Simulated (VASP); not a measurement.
# Si (R-3m) in VASP: further runs

Runs on Si. Level: PBEsol. Tasks: relaxation of cell and atoms, single point.

Program: VASP 6.6.1. These are calculated values, not measurements. Logs are shortened: lines on timing, memory, paths and dates and some standing lists are left out, and cuts for length are marked.

### Step 1. The cell of the first run

It takes space group R-3m (No. 166, trigonal). Conventional cell: a = 3.226 Å, b = 3.226 Å, c = 23.390 Å, α = 90.00°, β = 90.00°, γ = 120.00°. Si (site symmetry -3m) has 12 Si at 3.20 to 3.23 Å within 4.2 Å. Si (site symmetry 3m) has 12 Si at 3.20 to 3.23 Å within 4.2 Å.

### Step 2. Relaxation of cell and atoms, PBEsol

The input, INCAR:

```
SYSTEM = Si
PREC = Accurate
ENCUT = 600
EDIFF = 1E-7
ISMEAR = 0
SIGMA = 0.1
LREAL = .FALSE.
LASPH = .TRUE.
NELM = 100
ALGO = Normal
ISIF = 3
LWAVE = .FALSE.
LCHARG = .FALSE.
GGA = PS
IBRION = 2
NSW = 90
EDIFFG = -0.04
```

The input, KPOINTS:

```
Automatic mesh
0
G
  6 6 6
  0 0 0
```

The input, POSCAR:

```
Si
1.0
    1.6132183877      0.9313920704      7.7965832421
   -1.6132183877      0.9313920704      7.7965832421
    0.0000000000     -1.8627841408      7.7965832421
Si
3
Direct
    0.0000000000      0.0000000000      0.0000000000
    0.2222200000      0.2222200000      0.2222200000
    0.7777800000      0.7777800000      0.7777800000
```

Potentials or basis: VASP PAW PBE potentials, release 64 (Si).

Launch:

```bash
$ cat potpaw_PBE.64/Si/POTCAR > POTCAR
$ mpirun -np 1 vasp_std > vasp.out
```

OUTCAR:

```text
SYSTEM = Si
   PREC = Accurate
   ENCUT = 600
   EDIFF = 1E-7
   ISMEAR = 0
   LREAL = .FALSE.
   LASPH = .TRUE.
   NELM = 100
   ISIF = 3
   GGA = PS
   IBRION = 2
   NSW = 90
   EDIFFG = -0.04

 ion  position               nearest neighbor table
   1  0.000  0.000  0.000-
   2  0.222  0.222  0.222-
   3  0.778  0.778  0.778-

  LATTYP: Found a trigonal (rhomboedric) cell.
 ALAT       =     8.0160261356
 COS(alpha) =     0.9189975651

  Lattice vectors:

 A1 = (   1.6132183877,   0.9313920704,   7.7965832421)
 A2 = (  -1.6132183877,   0.9313920704,   7.7965832421)
 A3 = (   0.0000000000,  -1.8627841408,   7.7965832421)

Analysis of symmetry for initial positions (statically):
=====================================================================
 Subroutine PRICEL returns:
 Original cell was already a primitive cell.

 Routine SETGRP: Setting up the symmetry group for a
 trigonal (rhombohedral) supercell.

 Subroutine GETGRP returns: Found 12 space group operations
 (whereof 12 operations were pure point group operations)
 out of a pool of 12 trial point group operations.

The static configuration has the point symmetry D_3d.

Analysis of symmetry for dynamics (positions and initial velocities):
=====================================================================
 Subroutine PRICEL returns:
 Original cell was already a primitive cell.

 Routine SETGRP: Setting up the symmetry group for a
 trigonal (rhombohedral) supercell.

 Subroutine GETGRP returns: Found 12 space group operations
 (whereof 12 operations were pure point group operations)
 out of a pool of 12 trial point group operations.

The dynamic configuration has the point symmetry D_3d.

 Subroutine INISYM returns: Found 12 space group operations
 (whereof 12 operations are pure point group operations),
 and found     1 'primitive' translations

----------------------------------------------------------------------------------------

                                     Primitive cell

  volume of cell :      70.2880

  direct lattice vectors                    reciprocal lattice vectors
     1.613218388  0.931392070  7.796583242     0.309939438  0.178943618  0.042753771
    -1.613218388  0.931392070  7.796583242    -0.309939438  0.178943618  0.042753771
     0.000000000 -1.862784141  7.796583242     0.000000000 -0.357887236  0.042753771

  length of vectors
     8.016026136  8.016026136  8.016026136     0.360431905  0.360431905  0.360431905

  position of ions in fractional coordinates (direct lattice)
     0.000000000  0.000000000  0.000000000
     0.222220000  0.222220000  0.222220000
     0.777780000  0.777780000  0.777780000

  ion indices of the primitive-cell ions
   primitive index   ion index
                 1           1
                 2           2
                 3           3

----------------------------------------------------------------------------------------

 KPOINTS: Automatic mesh

Automatic generation of k-mesh.
 Grid dimensions read from file:
 generate k-points for:    6    6    6

 Generating k-lattice:

  Cartesian coordinates                     Fractional coordinates (reciprocal lattice)
     0.051656573  0.029823936  0.007125628     0.166666667 -0.000000000  0.000000000
    -0.051656573  0.029823936  0.007125628    -0.000000000  0.166666667  0.000000000
     0.000000000 -0.059647873  0.007125628     0.000000000  0.000000000  0.166666667

  Length of vectors
     0.060071984  0.060071984  0.060071984

  Shift w.r.t. Gamma in fractional coordinates (k-lattice)
     0.000000000  0.000000000  0.000000000

 Subroutine IBZKPT returns following result:
 ===========================================

 Found     32 irreducible k-points:

 Following reciprocal coordinates:
            Coordinates               Weight
  0.000000  0.000000  0.000000      1.000000
  0.166667 -0.000000  0.000000      6.000000
  0.333333  0.000000  0.000000      6.000000
  0.500000  0.000000  0.000000      3.000000
  0.166667  0.166667  0.000000      6.000000
  0.333333  0.166667  0.000000     12.000000
[... 16 lines left out ...]
  0.500000  0.500000  0.166667      6.000000
 -0.333333  0.500000  0.166667     12.000000
 [... further k-points ...]
   k-points           NKPTS =     32   k-points in BZ     NKDIM =     32   number of bands    NBANDS=     10
   number of dos      NEDOS =    301   number of ions     NIONS =      3
   total plane-waves  NPLWV = 262144
   dimension x,y,z NGX =    64 NGY =   64 NGZ =   64
   dimension x,y,z NGXF=   128 NGYF=  128 NGZF=  128
   ions per type =               3
   NGX,Y,Z   is equivalent  to a cutoff of  13.27, 13.27, 13.27 a.u.
   NGXF,Y,Z  is equivalent  to a cutoff of  26.55, 26.55, 26.55 a.u.
 SYSTEM =  Si
   PREC   = accura    normal or accurate (medium, high low for compatibility)
   ISTART =      0    job   : 0-new  1-cont  2-samecut
   ICHARG =      2    charge: 1-file 2-atom 10-const
   ISPIN  =      1    spin polarized calculation?
   LNONCOLLINEAR =      F non collinear calculations
   LSORBIT =      F    spin-orbit coupling
   LASPH  =      T    aspherical Exc in radial PAW
   ENCUT  =  600.0 eV  44.10 Ry    6.64 a.u.  16.01 16.01 16.01*2*pi/ulx,y,z
   NELM   =    100;   NELMIN=  2; NELMDL= -5     # of ELM steps
   EDIFF  = 0.1E-06   stopping-criterion for ELM
   LREAL  =      F    real-space projection
   EDIFFG = -.4E-01   stopping-criterion for IOM
   NSW    =     90    number of steps for IOM
   IBRION =      2    ionic relax: 0-MD 1-quasi-New 2-CG
   NFREE  =      1    steps in history (QN), initial steepest desc. (CG)
   ISIF   =      3    stress and relaxation
   ISYM   =      2    0-nonsym 1-usesym 2-fastsym
   POTIM  = 0.5000    time-step for ionic-motion
   TEBEG  =    0.0;   TEEND  =   0.0 temperature during run
   PSTRESS=    0.0 pullay stress
   NELECT =      12.0000    total number of electrons
   NUPDOWN=      -1.0000    fix difference up-down
   EMIN   =  10.00;   EMAX   =-10.00  energy-range for DOS
   EFERMI =   0.00;   METHOD = LEGACY
   ISMEAR =     0;   SIGMA  =   0.10  broadening in eV -4-tet -1-fermi 0-gaus
   EFERMI_NEDOS =   21; number of points for ismear=-14 and -15
   IALGO  =     38    algorithm
   IMIX   =      4    mixing-type and parameters
     AMIX     =   0.40;   BMIX     =  1.00
     AMIX_MAG =   1.60;   BMIX_MAG =  1.00
  volume/ion in A,a.u.               =      23.43       158.11
  Fermi-wavevector in a.u.,A,eV,Ry     =   0.908186  1.716223 11.222111  0.824802
  Thomas-Fermi vector in A             =   2.032082
   LORBIT       =      0    0 simple, 1 ext, 2 COOP (PROOUT), +10 PAW based schemes
   GGA     = PS    functional components
   LHFCALC =     F    Hartree Fock is set to
   AEXX    =    0.0000 exact exchange contribution
   IVDW    =     0    specifies the selected vdW correction
   LEPSILON=     F    determine dielectric tensor
   LRPA    =     F    only Hartree local field effects (RPA)
 conjugate gradient relaxation of ions
 non-spin polarized calculation
 Gauss-broadening in eV      SIGMA  =   0.10
  energy-cutoff  :      600.00
  volume of cell :       70.29
 maximum number of plane-waves:      2369
   NGX = 31   NGY = 31   NGZ = 31

--------------------------------------- Ionic step        1  -------------------------------------------

 number of electron      12.0000000 magnetization

 Free energy of the ion-electron system (eV)
  ---------------------------------------------------
  ext. energy  EPLUGINS =         0.00000000
  ---------------------------------------------------
  free energy    TOTEN  =       -13.66637309 eV

  energy without entropy =      -13.64840209  energy(sigma->0) =      -13.65738759

 E-fermi :   4.7553     XC(G=0):  -9.4090

 val. band max:        4.7453065765   @ k =   0.5000   0.3333  -0.0000
 cond. band min:       4.7572453789   @ k =  -0.3333   0.3333   0.3333
 fundamental gap:      0.0119388024
 Fermi energy:         4.7553024177

 k-point     1 :       0.0000    0.0000    0.0000
  band No.  band energies     occupation
      1      -5.8857      2.00000
      2      -3.6349      2.00000
      3      -3.6237      2.00000
      4       3.5530      2.00000
      5       3.5627      2.00000
      6       9.9275      0.00000
      7       9.9275      0.00000
      8       9.9870      0.00000
      9       9.9870      0.00000
     10      11.0466      0.00000
[... 724 lines left out ...]
  FREE ENERGIE OF THE ION-ELECTRON SYSTEM (eV)
  ---------------------------------------------------
  free  energy   TOTEN  =       -15.9142578768 eV

  energy  without entropy=      -15.9088196617  energy(sigma->0) =      -15.91153877

[... ionic steps 4 to 7 ...]

--------------------------------------- Ionic step        8  -------------------------------------------

 number of electron      12.0000000 magnetization

------------------------ aborting loop because EDIFF is reached ----------------------------------------

  FORCE on cell =-STRESS in cart. coord.  units (eV):
  Direction    XX          YY          ZZ          XY          YZ          ZX
  --------------------------------------------------------------------------------------
  -------------------------------------------------------------------------------------
  Total       -0.0229337     -0.0229337      0.0127557      0.0000000     -0.0000000      0.0000000
  in kB       -0.8585607     -0.8585607      0.4775312      0.0000000     -0.0000000      0.0000000
  external PRESSURE =      -0.4131967 kB  Pullay stress =       0.0000000 kB
[... 59 lines left out ...]
  energy  without entropy=      -15.9616338881  energy(sigma->0) =      -15.96541517

--------------------------------------- Ionic step       10  -------------------------------------------

 number of electron      12.0000000 magnetization

 Free energy of the ion-electron system (eV)
  ---------------------------------------------------
  ext. energy  EPLUGINS =         0.00000000
  ---------------------------------------------------
  free energy    TOTEN  =       -15.96946562 eV

  energy without entropy =      -15.96197558  energy(sigma->0) =      -15.96572060

 E-fermi :  10.1750     XC(G=0): -11.2991

 val. band max:       10.0535803392   @ k =  -0.3333   0.5000   0.3333
 cond. band min:      10.1822075830   @ k =  -0.3333   0.1667   0.0000
 fundamental gap:      0.1286272438
 Fermi energy:        10.1750447248

 k-point     1 :       0.0000    0.0000    0.0000
  band No.  band energies     occupation
      1      -4.2905      2.00000
      2      -0.6796      2.00000
      3      -0.5967      2.00000
      4       9.8837      1.99996
      5       9.9557      1.99808
      6      17.6020      0.00000
      7      17.6020      0.00000
      8      17.8670      0.00000
      9      17.8670      0.00000
     10      19.4349      0.00000
[... 329 lines left out ...]
  FREE ENERGIE OF THE ION-ELECTRON SYSTEM (eV)
  ---------------------------------------------------
  free  energy   TOTEN  =       -15.9694656176 eV

  energy  without entropy=      -15.9619755817  energy(sigma->0) =      -15.96572060

 reached required accuracy - stopping structural energy minimisation
```

Run time: 5.7 min. Hardware: 1 thread of Intel Xeon 6975P-C (Granite Rapids), shared host; peak memory 0.58 GiB.

What came out:

| Quantity | Value |
| --- | --- |
| Free energy | -15.9695 eV |
| Relaxed volume | 14.26 Å³/atom |
| Relaxed cell | a = 6.493 Å, b = 6.493 Å, c = 6.493 Å, α = 24.93°, β = 24.93°, γ = 24.93° |
| Space group after relaxing (to 0.05 Å) | R-3m (No. 166) |
| Energy gained by relaxing | 767.7 meV/atom |
| Ionic steps | 10 |
| Pressure after relaxing | 0.0 GPa |
| Largest force after relaxing | 0.010 eV/Å |
| Band gap on the k mesh | zero (band 6 reaches 17.60 eV, above the bottom of band 7 at 7.44 eV) |

Forces in eV/Å, atoms in the order of the input:
```
Si   0.000  0.000  0.000
Si   0.000  0.000  0.010
Si   0.000  0.000 -0.010
```

The path:
| step | energy change (eV) | largest force (eV/Å) | pressure (GPa) | volume (Å³) |
| --- | --- | --- | --- | --- |
| 1 | 0.0000 | 0.0309 | -16.39 | 70.29 |
| 2 | -2.0362 | 0.0961 | -9.52 | 48.61 |
| 3 | -2.2479 | 0.0498 | -1.24 | 43.20 |
| 4 | -2.2517 | 0.0408 | 0.75 | 42.33 |
| 5 | -2.2977 | 0.0751 | 1.87 | 42.01 |
| 6 | -2.2983 | 0.0665 | 1.74 | 42.03 |
| 7 | -2.3023 | 0.0531 | -0.47 | 42.99 |
| 8 | -2.3026 | 0.0552 | -0.04 | 42.80 |
| 9 | -2.3028 | 0.0414 | -0.05 | 42.79 |
| 10 | -2.3031 | 0.0105 | -0.05 | 42.79 |

Final structure:
```xyz
3
Lattice="1.4015 0.8092 6.2881 -1.4015 0.8092 6.2881 0.0000 -1.6183 6.2881" Properties=species:S:1:pos:R:3 pbc="T T T"
Si    0.0000    0.0000   18.8643
Si    0.0000    0.0000    4.2037
Si    0.0000    0.0000   14.6605
```

Caveat: the k points lie up to 0.43 Å⁻¹ apart in the final cell; the volume moved by over 15 % at a fixed basis, so the end points are rough; the PAW data sets were made with another functional, which shifts forces and pressure a little.

### Step 3. Single point, PBEsol

The input, INCAR:

```
PREC     = Accurate       # precision mode
ENCUT    = 520            # plane-wave cutoff, eV
EDIFF    = 1E-6           # SCF threshold, eV
ISMEAR   = 0              # smearing method
SIGMA    = 0.1            # smearing width, eV
LREAL    = F              # projectors in reciprocal space
LASPH    = T              # aspherical terms in the spheres
NELM     = 80             # most SCF steps
ALGO     = Normal         # electronic algorithm
ISIF     = 2              # what is computed and relaxed
LWAVE    = F              # write WAVECAR
LCHARG   = T              # write CHGCAR
GGA      = PS             # functional
LELF     = T              # ELF
LVHAR    = T            
NBANDS   = 11             # bands
```

The input, KPOINTS:

```
Automatic mesh
0
Gamma
  6 6 6
```

The input, POSCAR:

```
Si
1.0
    1.7221980655      0.9943115168      3.0639831548
   -1.7221980655      0.9943115168      3.0639831548
    0.0000000000     -1.9886230335      3.0639831549
Si
2
Direct
    0.2499325588      0.2499325588      0.2499325588
    0.7500674412      0.7500674412      0.7500674412
```

Potentials or basis: VASP PAW PBE potentials, release 64 (Si).

Launch:

```bash
$ cat potpaw_PBE.64/Si/POTCAR > POTCAR
$ mpirun -np 1 vasp_std > vasp.out
```

Wall time 18 s (1 thread of Intel Xeon 8259CL, shared host); peak memory 0.14 GiB.

The run converged. Its results:

| Item | Value |
| --- | --- |
| Free energy | -10.9579 eV |
| Pressure | 0.4 GPa |
| Largest force | 0.005 eV/Å |
| Band gap on the k mesh | zero (band 4 reaches 10.66 eV, above the bottom of band 5 at 6.19 eV) |

Forces on the atoms (eV/Å):
```
Si   0.000  0.000  0.005
Si   0.000  0.000 -0.005
```

Stress tensor (GPa, compression positive):
```
0.34 0.00 0.00
0.00 0.34 0.00
0.00 0.00 0.48
```

Levels at points of the mesh, in eV from the Fermi level:
```
           k point  band 1  band 2  band 3  band 4  band 5  band 6  band 7  band 8
(0.00, 0.00, 0.00)  -13.23   -0.32    1.39    1.39    3.04    5.44    5.80    5.80
(0.50, 0.00, 0.00)   -8.88   -8.87    0.52    0.53    1.28    1.29    4.20    4.21
(0.50, 0.50, 0.00)   -8.46   -6.52   -3.25   -3.23   -2.17    1.61   10.25   11.24
(0.50, 0.50, 0.50)   -9.48   -9.47    1.79    1.79    1.80    1.80    5.34    5.35
```

Caveat: the k points lie up to 0.37 Å⁻¹ apart; the PAW data sets were made with another functional, which shifts forces and pressure a little.

### Step 4. Single point, PBEsol

The input, INCAR:

```
ALGO = Normal ; EDIFF = 1E-6
ENCUT = 520 ; GGA = PS
ISIF = 2 ; ISMEAR = 0
LASPH = True ; LCHARG = True
LELF = True ; LREAL = False
LVHAR = True ; LWAVE = False
NBANDS = 11 ; NELM = 60
PREC = Accurate ; SIGMA = 0.1
```

The input, KPOINTS:

```
k-points
0
Gamma
  6 6 6
```

The input, POSCAR:

```
Si
1.0
    1.8721823521      1.0809049850      3.4717377103
   -1.8721823521      1.0809049850      3.4717377103
    0.0000000000     -2.1618099699      3.4717377103
Si
2
Direct
    0.2275400000      0.2275400000      0.2275400000
    0.7724600000      0.7724600000      0.7724600000
```

Launch:

```bash
$ cat potpaw_PBE.64/Si/POTCAR > POTCAR
$ mpirun -np 1 vasp_std > vasp.out
```

Wall time 31 s (1 thread of Intel Xeon 8259CL, shared host); peak memory 0.16 GiB.

Results (log left out):

| Quantity | Value |
| --- | --- |
| Free energy | -10.2956 eV |
| Pressure | -12.4 GPa |
| Largest force | 0.221 eV/Å |
| Band gap on the k mesh | zero (band 4 reaches 5.96 eV, above the bottom of band 5 at 3.53 eV) |

Forces on the atoms (eV/Å):
```
Si   0.000  0.000 -0.221
Si   0.000  0.000  0.221
```

Stress tensor (GPa, compression positive):
```
-11.41   0.00   0.00
  0.00 -11.41   0.00
  0.00   0.00 -14.51
```

Levels at points of the mesh, in eV from the Fermi level:
```
           k point  band 1  band 2  band 3  band 4  band 5  band 6  band 7  band 8  band 9
(0.00, 0.00, 0.00)  -11.16   -0.18    0.10    0.78    0.78    4.18    5.14    5.14    7.28
(0.50, 0.00, 0.00)   -8.03   -7.23   -0.20   -0.15    1.79    2.73    2.79    2.98    9.35
(0.50, 0.50, 0.00)   -7.79   -5.53   -3.12   -2.12   -1.62    2.32    8.38    9.30    9.87
(0.50, 0.50, 0.50)   -9.33   -6.85    0.82    0.82    2.72    2.72    3.56    4.78    9.82
```

Caveat: the PAW data sets were made with another functional, which shifts forces and pressure a little.

### Step 5. Summary

```tsv
task	cell	cutoff (eV)	gap on the mesh (eV)	pressure (GPa)	largest force (eV/Å)
relaxation of cell and atoms	relaxed from a = 8.016 Å, angles 23.2°, 3 atoms	600	none	0.0	0.01
single point	a = 3.653 Å, angles 56.3°, 2 atoms	520	none	0.4	0.01
single point	a = 4.090 Å, angles 54.5°, 2 atoms	520	none	-12.4	0.22
```

Alike in all rows: level PBEsol; potentials or basis VASP PAW PBE potentials, release 64 (Si); no spin polarisation; k mesh 6 × 6 × 6; smearing gaussian 0.1 eV.

Caveats: some runs use coarse meshes; the PAW data sets were made with another functional, which shifts forces and pressure a little; the volume moved by over 15 % at a fixed basis, so the end points are rough (some runs).

Absolute energies hang on the potentials; compare differences alone.
